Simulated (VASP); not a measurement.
# Adsorption sites of CO on Mo(110), part 3 of 9

Aim: adsorption energies of CO on the high-symmetry sites of Mo(110), at a coverage of 1/4.

VASP 6.6.1, plane waves and PAW; the level of theory is named at each step.

So far. Step 2 (The bulk reference): Energy at zero smearing: -10.36973 eV. Step 3 (Relaxing the slab): The run ended after 7 ionic steps, 0.227 eV below its first step, once the forces on the free atoms met EDIFFG = -0.03.

## 4. Vacuum level and density of states

Level of this step: RPBE; plane waves and PAW (Mo) (VASP).

A static run writes the electrostatic potential without exchange and correlation (LVHAR), which is flat in the vacuum and gives the level to count from. The dipole correction cancels the field that unlike faces would set up across the vacuum.

File INCAR:

```
SYSTEM = Mo
PREC = Normal
ENCUT = 440
EDIFF = 1E-06
NELM = 120
ISMEAR = 1
SIGMA = 0.15
LREAL = Auto
ALGO = Fast
GGA = RP
NBANDS = 48
LASPH = .TRUE.
LORBIT = 11
LWAVE = .FALSE.
LCHARG = .FALSE.
KPAR = 2
NCORE = 2
IDIPOL = 3
LDIPOL = .TRUE.
DIPOL = 0.5 0.5 0.496
LVHAR = .TRUE.
LVACPOTAV = .TRUE.
NEDOS = 1500
```

File POSCAR:

```
Mo
1.0
    6.3286272748      0.0000000000      0.0000000000
    3.1643136374      4.4750152616      0.0000000000
    0.0000000000      0.0000000000     19.4750152616
Mo
12
Selective dynamics
Direct
    0.0000000000      0.0000000000      0.3851088100  F F F
    0.5000000000      0.0000000000      0.3851088100  F F F
    0.0000000000      0.5000000000      0.3851088100  F F F
    0.5000000000      0.5000000000      0.3851088100  F F F
    0.7500000000      0.5000000000      0.4955925736  T T T
    0.2500000000      0.5000000000      0.4955925736  T T T
    0.7500000000      0.0000000000      0.4955925736  T T T
    0.2500000000      0.0000000000      0.4955925736  T T T
    0.0000000000      0.0000000000      0.6059095713  T T T
    0.5000000000      0.0000000000      0.6059095713  T T T
    0.0000000000      0.5000000000      0.6059095713  T T T
    0.5000000000      0.5000000000      0.6059095713  T T T
```

File KPOINTS:

```
Automatic mesh
0
Gamma
5 5 1
0 0 0
```

Potentials, in the order of the species: Mo (PBE family, release 64).

Launch:

```
> mpirun -np 4 vasp_std
```

Output:

```text
[... set-up lines as in an earlier step ...]
 entering main loop
       N       E                     dE             d eps       ncg     rms          rms(c)
DAV:   1     0.353097645501E+03    0.35310E+03   -0.24274E+04   864   0.103E+03
DAV:   2    -0.778671074377E+02   -0.43096E+03   -0.40441E+03  1216   0.223E+02
DAV:   3    -0.120791652700E+03   -0.42925E+02   -0.40884E+02  1160   0.673E+01
DAV:   4    -0.124079326592E+03   -0.32877E+01   -0.32066E+01  1432   0.168E+01
DAV:   5    -0.124196100447E+03   -0.11677E+00   -0.11474E+00  1376   0.328E+00    0.403E+01
RMM:   6    -0.117771362304E+03    0.64247E+01   -0.26533E+01  1002   0.154E+01    0.171E+01
RMM:   7    -0.117716801656E+03    0.54561E-01   -0.24148E+01  1033   0.162E+01    0.102E+01
RMM:   8    -0.116626426234E+03    0.10904E+01   -0.10847E+01  1117   0.107E+01    0.614E+00
RMM:   9    -0.114770991600E+03    0.18554E+01   -0.31235E+00  1198   0.474E+00    0.192E+00
RMM:  10    -0.114789734651E+03   -0.18743E-01   -0.57417E-01  1229   0.209E+00    0.117E+00
RMM:  11    -0.114770432971E+03    0.19302E-01   -0.14317E-01  1284   0.954E-01    0.244E-01
RMM:  12    -0.114769796942E+03    0.63603E-03   -0.34532E-02  1299   0.464E-01    0.171E-01
RMM:  13    -0.114767312482E+03    0.24845E-02   -0.12267E-02  1309   0.254E-01    0.968E-02
RMM:  14    -0.114764641817E+03    0.26707E-02   -0.56157E-03  1235   0.168E-01    0.739E-02
RMM:  15    -0.114764187136E+03    0.45468E-03   -0.20599E-03  1363   0.905E-02    0.291E-02
RMM:  16    -0.114764123084E+03    0.64052E-04   -0.49357E-04  1233   0.546E-02    0.179E-02
RMM:  17    -0.114764158506E+03   -0.35422E-04   -0.25024E-04  1281   0.294E-02    0.859E-03
RMM:  18    -0.114764278434E+03   -0.11993E-03   -0.14292E-04  1200   0.231E-02    0.718E-03
RMM:  19    -0.114764425469E+03   -0.14704E-03   -0.41844E-05  1202   0.128E-02    0.575E-03
RMM:  20    -0.114764585395E+03   -0.15993E-03   -0.20920E-05  1076   0.873E-03    0.315E-03
RMM:  21    -0.114764622046E+03   -0.36652E-04   -0.65882E-06   845   0.457E-03    0.120E-03
RMM:  22    -0.114764647330E+03   -0.25283E-04   -0.33410E-06   738   0.322E-03    0.607E-04
RMM:  23    -0.114764650053E+03   -0.27235E-05   -0.80330E-07   619   0.213E-03    0.475E-04
RMM:  24    -0.114764651087E+03   -0.10337E-05   -0.48435E-07   560   0.176E-03    0.188E-04
RMM:  25    -0.114764651198E+03   -0.11132E-06   -0.28373E-07   488   0.148E-03
 -----------------------------------------------------------------------------
|                                                                             |
|           W    W    AA    RRRRR   N    N  II  N    N   GGGG   !!!           |
|           W    W   A  A   R    R  NN   N  II  NN   N  G    G  !!!           |
|           W    W  A    A  R    R  N N  N  II  N N  N  G       !!!           |
|           W WW W  AAAAAA  RRRRR   N  N N  II  N  N N  G  GGG   !            |
|           WW  WW  A    A  R   R   N   NN  II  N   NN  G    G                |
|           W    W  A    A  R    R  N    N  II  N    N   GGGG   !!!           |
|                                                                             |
|     Did not find any points to average over, which means that no vacuum     |
|     field-free region was found. Please increase the size of  your cell     |
|     in the dimension of the dipole correction to obtain accurate            |
|     workfunction values.                                                    |
|                                                                             |
 -----------------------------------------------------------------------------

   1 F= -.11476465E+03 E0= -.11476963E+03  d E =0.149319E-01
```

Run time: 39 s. Hardware: 4 MPI ranks of Intel Xeon 6975P-C (Granite Rapids), shared host; peak memory 0.91 GiB; 2.3 min of CPU time.

From OUTCAR (step 4):

```text
 Subroutine GETGRP returns: Found  4 space group operations
 (whereof  4 operations were pure point group operations)

The static configuration has the point symmetry C_2v.

 Found      9 irreducible k-points:

   NELECT =      72.0000    total number of electrons

 dipolmoment           0.000000      0.000000     -0.000758 electrons x Angstroem

 E-fermi :  -0.6321

 k-point     1 :       0.0000    0.0000    0.0000
  band No.  band energies     occupation
    ...
     27      -1.6491      2.00000
     28      -1.6491      2.00000
     29      -1.5014      2.00000
     30      -0.8542      2.05705
     31      -0.7458      1.95682
     32      -0.3709     -0.03357
     33      -0.3709     -0.03356
     34      -0.3411     -0.01931
     35       0.2115     -0.00000
     36       0.6685     -0.00000
    ...

 k-point     2 :       0.2000    0.0000    0.0000
  band No.  band energies     occupation
    ...
     29      -1.1463      2.00001
     30      -1.1314      2.00003
     31      -1.0617      2.00039
     32      -0.9038      2.02799
     33      -0.8022      2.06805
     34      -0.4611     -0.06845
     35      -0.1746     -0.00014
     36      -0.0383     -0.00000
     37       0.1011     -0.00000
     38       0.2403     -0.00000
    ...

  Total       -9.4097239    -11.6204352      0.2727154      0.0000000      0.0000000      0.0000000
  in kB      -27.3341527    -33.7560117      0.7922064      0.0000000      0.0000000      0.0000000
  external PRESSURE =     -20.0993193 kB  Pullay stress =       0.0000000 kB

 POSITION                                       TOTAL-FORCE (eV/Angst)
 -----------------------------------------------------------------------------------
      0.00000      0.00000      7.50000        -0.000000      0.000000     -0.006243
      3.16431      0.00000      7.50000        -0.000000      0.000000     -0.006243
      1.58216      2.23751      7.50000         0.000000      0.000000     -0.006243
      4.74647      2.23751      7.50000        -0.000000      0.000000     -0.006243
      6.32863      2.23751      9.65167         0.000000     -0.000000     -0.018349
      3.16431      2.23751      9.65167         0.000000     -0.000000     -0.018349
      4.74647      0.00000      9.65167         0.000000     -0.000000     -0.018349
      1.58216      0.00000      9.65167        -0.000000      0.000000     -0.018349
      0.00000      0.00000     11.80010         0.000000     -0.000000      0.024592
      3.16431      0.00000     11.80010         0.000000      0.000000      0.024592
      1.58216      2.23751     11.80010         0.000000      0.000000      0.024592
      4.74647      2.23751     11.80010         0.000000     -0.000000      0.024592
 -----------------------------------------------------------------------------------
    total drift:                               -0.000000      0.000000     -0.013870

  FREE ENERGIE OF THE ION-ELECTRON SYSTEM (eV)
  ---------------------------------------------------
  free  energy   TOTEN  =      -114.7646511983 eV

  energy  without entropy=     -114.7795831445  energy(sigma->0) =     -114.76962851

 vacuum level on the upper side and lower side of the slab         3.987         3.992

 total charge
# of ion       s       p       d       tot
------------------------------------------
    1        0.506   0.403   4.263   5.172
    2        0.506   0.403   4.263   5.172
    3        0.506   0.403   4.263   5.172
    4        0.506   0.403   4.263   5.172
    5        0.536   0.572   4.343   5.451
    6        0.536   0.572   4.343   5.451
    7        0.536   0.572   4.343   5.451
    8        0.536   0.572   4.343   5.451
    9        0.507   0.403   4.265   5.175
   10        0.507   0.403   4.265   5.175
   11        0.507   0.403   4.265   5.175
   12        0.507   0.403   4.265   5.175
--------------------------------------------------
tot          6.193   5.513  51.482  63.189

[... 6 parts as in an earlier step ...]

[... 6 further parts left out ...]
```

This step gave:

```
electronic steps                           : 25
free energy (TOTEN)                        : -114.7647 eV
Fermi energy                               : -0.6321 eV
dipole moment                              : 0, 0, -7.58e-4 e·Å
vacuum levels                              : 3.987, 3.992 eV
work functions of the upper and lower face : 4.619, 4.624 eV
```

Zero at the Fermi level. Planar average of the electrostatic potential against height:

| height (Å) | planar average of the electrostatic potential (eV) |
| --- | --- |
| 0.0 | 4.62 |
| 0.5 | 4.62 |
| 1.0 | 4.62 |
| 1.5 | 4.62 |
| 2.0 | 4.62 |
| 2.5 | 4.62 |
| 3.0 | 4.62 |
| 3.5 | 4.62 |
| 4.0 | 4.61 |
| 4.5 | 4.57 |
| 5.0 | 4.45 |
| 5.5 | 4.07 |
| 6.0 | 2.84 |
| 6.5 | -1.000 |
| 7.0 | -7.26 |
| 7.5 | -10.6 |
| 8.0 | -7.43 |
| 8.5 | -2.94 |
| 9.0 | -5.97 |
| 9.5 | -10.8 |
| 10.0 | -9.40 |
| 10.5 | -3.92 |
| 11.0 | -4.19 |
| 11.5 | -9.36 |
| 12.0 | -9.94 |
| 12.5 | -4.78 |
| 13.0 | 1.03 |
| 13.5 | 3.50 |
| 14.0 | 4.27 |
| 14.5 | 4.51 |
| 15.0 | 4.59 |
| 15.5 | 4.61 |
| 16.0 | 4.62 |
| 16.5 | 4.62 |
| 17.0 | 4.62 |
| 17.5 | 4.62 |
| 18.0 | 4.62 |
| 18.5 | 4.62 |
| 19.0 | 4.62 |

Density of states in the PAW spheres, an atom over height of the layer and energy from the Fermi level.

Ten even steps from '_' (0.00 states/eV) to '@' (2.22 states/eV), each cell a mean:
```
++::++
==::==
++::++
==..==
++::++
++--++
==::==
======
##@@##
--##--
--==--
==**==
--**--
::++::
__..__
______
______
______
______
______
______
______
```
Columns: height of the layer (Å) from 7.5 to 11.8; rows upwards: energy from the Fermi level (eV) from -7.9 to 0.5.

The map of layer states is cut here 0.5 eV above the Fermi level, so it leaves out the states above that.

The vacuum level lies 4.62 eV above the Fermi level at the upper face; both faces agree, as the slab has next to no dipole.

The program found no field-free point at its default tolerance, but its printed level agrees with the flat part of the planar average.

On this mesh the fine structure of the density of states is sampling noise, and high empty states may be cut by the number of bands.

## 5. The free molecule

This step: RPBE; plane waves and PAW (C, O) (VASP 6.6.1).

System of this step: CO. The cell holds 2 atoms: 1 C and 1 O. Cell: a = 11.000 Å, b = 11.500 Å, c = 14.000 Å, α = 90.0°, β = 90.0°, γ = 90.0°. Vacuum lies along a, b and c.

The adsorption energy needs the molecule on its own, relaxed in a large box with the same cutoff and functional.

File INCAR:

```
SYSTEM = CO
PREC = Normal
ENCUT = 440
EDIFF = 1E-05
NELM = 120
ISMEAR = 0
SIGMA = 0.01
LREAL = .FALSE.
ALGO = Normal
GGA = RP
NBANDS = 12
LORBIT = 11
LWAVE = .FALSE.
LCHARG = .FALSE.
NCORE = 4
LASPH = .TRUE.
IBRION = 2
NSW = 30
ISIF = 2
EDIFFG = -0.03
POTIM = 0.4
MAXMIX = 40
ISYM = 0
```

File POSCAR:

```
CO
1.0
   11.0000000000      0.0000000000      0.0000000000
    0.0000000000     11.5000000000      0.0000000000
    0.0000000000      0.0000000000     14.0000000000
C O
1 1
Direct
    0.5000000000      0.5000000000      0.4589285700
    0.5000000000      0.5000000000      0.5410714300
```

File KPOINTS:

```
Automatic mesh
0
Gamma
1 1 1
0 0 0
```

PAW data sets: C and O (PBE family, release 64).

Launch:

```
> mpirun -np 4 vasp_gam
```

Output:

```text
[banner, memory and clock lines left out]
running    4 mpi-ranks, on    1 nodes
 distrk:  each k-point on    4 cores,    1 groups
 distr:  one band on    4 cores,    1 groups

 POSCAR found type information on POSCAR C O
 POSCAR found :  2 types and       2 ions
 [... a notice as in an earlier step ...]

 LDA part: xc-table for (Slater+PW92), standard interpolation
 POSCAR, INCAR and KPOINTS ok, starting setup
 FFT: planning ... GRIDC
 FFT: planning ... GRID_SOFT
 FFT: planning ... GRID
 WAVECAR not read
 entering main loop
       N       E                     dE             d eps       ncg     rms          rms(c)
DAV:   1     0.994291761314E+02    0.99429E+02   -0.17587E+03    32   0.339E+02
DAV:   2     0.209130895447E+02   -0.78516E+02   -0.76714E+02    44   0.714E+01
DAV:   3    -0.114580567010E+02   -0.32371E+02   -0.32289E+02    28   0.686E+01
DAV:   4    -0.151939329422E+02   -0.37359E+01   -0.37352E+01    40   0.292E+01
DAV:   5    -0.152080218606E+02   -0.14089E-01   -0.14089E-01    32   0.154E+00    0.694E+00
DAV:   6    -0.146042509679E+02    0.60377E+00   -0.36656E+00    24   0.103E+01    0.379E+00
DAV:   7    -0.144816707656E+02    0.12258E+00   -0.71052E-01    24   0.403E+00    0.197E+00
DAV:   8    -0.144495470272E+02    0.32124E-01   -0.15654E-01    24   0.242E+00    0.498E-01
DAV:   9    -0.144493982189E+02    0.14881E-03   -0.83150E-03    24   0.555E-01    0.128E-01
DAV:  10    -0.144504158725E+02   -0.10177E-02   -0.16786E-03    24   0.245E-01    0.375E-02
DAV:  11    -0.144522278449E+02   -0.18120E-02   -0.43315E-04    24   0.102E-01    0.192E-02
DAV:  12    -0.144530629470E+02   -0.83510E-03   -0.14698E-04    24   0.535E-02    0.103E-02
DAV:  13    -0.144540377438E+02   -0.97480E-03   -0.23095E-04    24   0.524E-02    0.627E-03
DAV:  14    -0.144543649370E+02   -0.32719E-03   -0.23050E-05    32   0.184E-02    0.350E-03
DAV:  15    -0.144546644949E+02   -0.29956E-03   -0.26711E-05    24   0.193E-02    0.349E-03
DAV:  16    -0.144547267833E+02   -0.62288E-04   -0.33809E-06    28   0.852E-03    0.148E-03
DAV:  17    -0.144547644553E+02   -0.37672E-04   -0.13450E-06    28   0.518E-03    0.126E-03
DAV:  18    -0.144547728186E+02   -0.83634E-05   -0.18495E-07    32   0.220E-03
   1 F= -.14454773E+02 E0= -.14454773E+02  d E =-.144548E+02
 curvature:   0.00 expect dE= 0.000E+00 dE for cont linesearch  0.000E+00
 trial: gam= 0.00000 g(F)=  0.328E-02 g(S)=  0.000E+00 ort = 0.000E+00 (trialstep = 0.100E+01)
 search vector abs. value=  0.328E-02
 bond charge predicted
       N       E                     dE             d eps       ncg     rms          rms(c)
DAV:   1    -0.144443620999E+02    0.10402E-01   -0.65862E-01    32   0.645E+00    0.390E-01
DAV:   2    -0.144432828372E+02    0.10793E-02   -0.15735E-02    28   0.864E-01    0.179E-01
DAV:   3    -0.144429243049E+02    0.35853E-03   -0.30014E-03    28   0.354E-01    0.827E-02
DAV:   4    -0.144434996793E+02   -0.57537E-03   -0.29610E-04    24   0.104E-01    0.149E-02
DAV:   5    -0.144435232605E+02   -0.23581E-04   -0.87281E-06    32   0.193E-02    0.783E-03
DAV:   6    -0.144435412077E+02   -0.17947E-04   -0.33027E-06    24   0.121E-02    0.276E-03
DAV:   7    -0.144435662565E+02   -0.25049E-04   -0.26967E-06    24   0.837E-03    0.120E-03
DAV:   8    -0.144435798675E+02   -0.13611E-04   -0.11525E-06    24   0.452E-03    0.175E-03
DAV:   9    -0.144435932732E+02   -0.13406E-04   -0.70684E-07    28   0.407E-03    0.340E-04
DAV:  10    -0.144435997681E+02   -0.64950E-05   -0.15962E-07    24   0.193E-03
   2 F= -.14443600E+02 E0= -.14443600E+02  d E =0.111731E-01
 trial-energy change:    0.011173  1 .order    0.011461   -0.003279    0.026201
 step:   0.1173(harm=  0.1112)  dis= 0.00093  next Energy=   -14.454966 (dE=-0.193E-03)
 bond charge predicted
       N       E                     dE             d eps       ncg     rms          rms(c)
DAV:   1    -0.144556910130E+02   -0.12098E-01   -0.51336E-01    24   0.570E+00    0.339E-01
DAV:   2    -0.144548881546E+02    0.80286E-03   -0.13523E-02    24   0.860E-01    0.202E-02
DAV:   3    -0.144549667739E+02   -0.78619E-04   -0.27504E-04    24   0.126E-01    0.588E-03
DAV:   4    -0.144549715131E+02   -0.47392E-05   -0.44709E-06    24   0.156E-02
   3 F= -.14454972E+02 E0= -.14454972E+02  d E =-.198695E-03
 curvature:  -0.06 expect dE=-0.304E-08 dE for cont linesearch -0.304E-08
 trial: gam=-0.00407 g(F)=  0.547E-07 g(S)=  0.000E+00 ort = 0.134E-04 (trialstep = 0.823E+00)
 search vector abs. value=  0.111E-09
 reached required accuracy - stopping structural energy minimisation
```

It took 8.8 s on 4 MPI ranks; peak memory 0.88 GiB.

OUTCAR, selected parts (step 5):

```text
   k-points           NKPTS =      1   k-points in BZ     NKDIM =      1   number of bands    NBANDS=     12

   ENCUT  =  440.0 eV  32.34 Ry    5.69 a.u.  18.81 19.67 23.94*2*pi/ulx,y,z

   NELECT =      10.0000    total number of electrons

 E-fermi :  -8.8804

 k-point     1 :       0.0000    0.0000    0.0000
  band No.  band energies     occupation
      1     -29.1218      2.00000
      2     -13.9722      2.00000
      3     -11.5498      2.00000
      4     -11.5495      2.00000
      5      -8.9896      2.00000
      6      -2.0502      0.00000
      7      -2.0500      0.00000
      8      -0.2261      0.00000
      9       0.4956      0.00000
     10       0.6058      0.00000
    ...

  Total       -0.2346726     -0.2420931     -0.2150981     -0.0000003      0.0000080      0.0000247
  in kB       -0.2123022     -0.2190153     -0.1945936     -0.0000003      0.0000072      0.0000224
  external PRESSURE =      -0.2086370 kB  Pullay stress =       0.0000000 kB

 POSITION                                       TOTAL-FORCE (eV/Angst)
 -----------------------------------------------------------------------------------
      5.50000      5.75000      6.42593         0.000010      0.000005      0.000842
      5.50000      5.75000      7.57407        -0.000010     -0.000005     -0.000842
 -----------------------------------------------------------------------------------
    total drift:                                0.000004     -0.000020      0.004898

  FREE ENERGIE OF THE ION-ELECTRON SYSTEM (eV)
  ---------------------------------------------------
  free  energy   TOTEN  =       -14.4549715131 eV

  energy  without entropy=      -14.4549715131  energy(sigma->0) =      -14.45497151

[... 1 part as in an earlier step ...]

[... 7 further parts left out ...]
```

CONTCAR:

```
CO
   1.00000000000000
    11.0000000000000000    0.0000000000000000    0.0000000000000000
     0.0000000000000000   11.5000000000000000    0.0000000000000000
     0.0000000000000000    0.0000000000000000   14.0000000000000000
  C               O
     1     1
Direct
     0.4999999989277270    0.5000000004544275    0.4589952080357680
     0.5000000010722730    0.4999999995455724    0.5410047919642320
```

No atom moved by 0.005 Å in the relaxation.

This step gave:

```
electronic steps                                      : 32
electrons                                             : 10
free energy (TOTEN)                                   : -14.45 eV
gap between the highest filled and lowest empty level : 6.939 eV
```

The run ended after 3 ionic steps, 0.000 eV below its first step, once the forces on the free atoms met EDIFFG = -0.03.

Energy at zero smearing: -14.45497 eV.

(Continued in part 4 of 9.)

[Lines on the potential files, build, host, timing and source positions are cut from VASP's logs without a mark.]

[Logs are printed without paths, hosts, clocks, repeated set-up lines and the standing remarks that a program may print on its own settings, such as how far it seeks lower states.]

[Hosts, paths, dates, database ids (printed as entryN), source tags and the programs' standing remarks are cut or masked in the printed files.]

[Runs that stopped without an error message from VASP are left out.]

[In band tables of VASP the shares of atoms and orbitals are scaled to a sum of 1 inside the atoms' spheres.]
